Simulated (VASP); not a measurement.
VASP runs on CaCo2Ge2 (space group I4/mmm) share one base input (LDA (Ceperley-Alder, Perdew-Zunger), plane waves, VASP's LDA PAW potentials (set 64)) and change the settings named in each case.

File POSCAR:
```
Ca(CoGe)2
1
   -2.0045780000     2.0045780000     5.2280570000
    2.0045780000    -2.0045780000     5.2280570000
    2.0045780000     2.0045780000    -5.2280570000
Ca Co Ge
1 2 2
Direct
  0.0000000000   0.0000000000   0.0000000000
  0.2500000000   0.7500000000   0.5000000000
  0.7500000000   0.2500000000   0.5000000000
  0.3671000000   0.3671000000   0.0000000000
  0.6329000000   0.6329000000   0.0000000000
```

KPOINTS:
```
Automatic mesh
0
Gamma
7 7 7
0 0 0
```

INCAR:
```
! general
SYSTEM  = Ca(CoGe)2
PREC    = Accurate
ENCUT   = 300   ! plane-wave cut-off (eV)
LREAL   = .FALSE.
LASPH   = .TRUE.   ! aspherical one-centre terms

! electronic loop
EDIFF   = 1E-6
NELM    = 100   ! most electronic steps
ALGO    = Normal   ! blocked Davidson
LMAXMIX = 4   ! l cut-off of mixed one-centre charges

! smearing
ISMEAR  = -1
SIGMA   = 0.05   ! width (eV)

! ions
ISIF    = 2   ! forces and stress, cell fixed

! output
LWAVE   = .FALSE.
LCHARG  = .FALSE.
```

POTCAR, in this order: Ca_sv Co Ge_d (LDA.64 set). Program: vasp_std.

| change | E(σ→0) (eV/atom) | pressure (GPa) | largest force (eV/Å) | −TS (eV) |
|---|---|---|---|---|
| base run | -6.3093 | -11.42 | 0.472 | -0.0187 |
| GGA = PS, POTCAR Ca_sv Co Ge_d (PBE.64 set) | -5.9992 | -7.88 | 0.260 | -0.0183 |
| GGA_COMPAT = .FALSE., LNONCOLLINEAR = .TRUE., LSORBIT = .TRUE., MAGMOM = 0.0 0.0 0.0 0.0 0.0 0.0 0.0 0.0 0.0 0.0 0.0 0.0 0.0 0.0 0.0, program vasp_ncl | -6.3174 | ? | ? | ? |
| KPOINTS 6×6×6 Γ-centred mesh | -6.3094 | -11.40 | 0.515 | -0.0166 |

Task: Fill in the missing entries.

Result: 
- GGA_COMPAT = .FALSE., LNONCOLLINEAR = .TRUE., LSORBIT = .TRUE., MAGMOM = 0.0 0.0 0.0 0.0 0.0 0.0 0.0 0.0 0.0 0.0 0.0 0.0 0.0 0.0 0.0, program vasp_ncl, pressure (GPa): -11.35
- GGA_COMPAT = .FALSE., LNONCOLLINEAR = .TRUE., LSORBIT = .TRUE., MAGMOM = 0.0 0.0 0.0 0.0 0.0 0.0 0.0 0.0 0.0 0.0 0.0 0.0 0.0 0.0 0.0, program vasp_ncl, largest force (eV/Å): 0.470
- GGA_COMPAT = .FALSE., LNONCOLLINEAR = .TRUE., LSORBIT = .TRUE., MAGMOM = 0.0 0.0 0.0 0.0 0.0 0.0 0.0 0.0 0.0 0.0 0.0 0.0 0.0 0.0 0.0, program vasp_ncl, −TS (eV): -0.0189

Energies of different potentials or functionals have different zeros.  At 300 eV the pressure can carry a Pulay error.

Left out are runs that ran out of time, are held back, or changed the cell or the kind of run, fixed moments of cells without a moment, rows past the twelfth, gaps on odd meshes, pressures of charged cells and columns that move by less than the noise.

The structure comes from a computed database's CaCo2Ge2 entry; how it stands against other phases isn't given here. The cell was not relaxed at this level, forces remain on its atoms, its lattice was scaled by up to 2.5 %.
